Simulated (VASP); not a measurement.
OSZICAR of a VASP run on HgSe (zinc blende):

### OSZICAR
```
       N       E                     dE             d eps       ncg     rms          rms(c)
DAV:   1     0.114262819218E+03    0.11426E+03   -0.82989E+03   416   0.121E+03
DAV:   2     0.691574945040E+00   -0.11357E+03   -0.10844E+03   486   0.278E+02
DAV:   3    -0.435502671920E+01   -0.50466E+01   -0.50314E+01   496   0.601E+01
DAV:   4    -0.438352291050E+01   -0.28496E-01   -0.28493E-01   446   0.476E+00
DAV:   5    -0.438370197236E+01   -0.17906E-03   -0.17906E-03   481   0.344E-01    0.630E+00
DAV:   6    -0.408474260858E+01    0.29896E+00   -0.63578E-01   596   0.117E+01    0.509E+00
DAV:   7    -0.407735281421E+01    0.73898E-02   -0.11521E-01   441   0.275E+00    0.244E+00
DAV:   8    -0.407675413405E+01    0.59868E-03   -0.12810E-02   436   0.159E+00    0.186E-01
DAV:   9    -0.407661804610E+01    0.13609E-03   -0.19696E-03   481   0.664E-01    0.653E-02
DAV:  10    -0.407662764781E+01   -0.96017E-05   -0.19075E-04   441   0.192E-01    0.338E-02
DAV:  11    -0.407664625974E+01   -0.18612E-04   -0.56614E-05   426   0.854E-02    0.133E-02
DAV:  12    -0.407664356348E+01    0.26963E-05   -0.11743E-05   449   0.494E-02    0.522E-03
DAV:  13    -0.407664383314E+01   -0.26966E-06   -0.16491E-06   352   0.889E-03
   1 F= -.40766438E+01 E0= -.40764653E+01  d E =-.357089E-03
```

### Question
Which electronic solver shows in the log?

### Answer
It is blocked Davidson (ALGO = Normal, or the opening steps of other solvers). The INCAR had ALGO = Normal.

### Question
Can the final energy be trusted as converged?

### Answer
The calculation finished and met its thresholds. It stopped with EDIFF = 1E-6, NELM = 100 (PBE GGA, plane waves, VASP's PBE PAW potentials (set 64)).

The compound is HgSe in the zinc blende structure. An earlier relaxation changed the volume by +13 %, but this run still finds a pressure of −1.1 GPa, so the cell is not at its PBE equilibrium volume. The convergence is that of the electronic steps at this fixed cell.
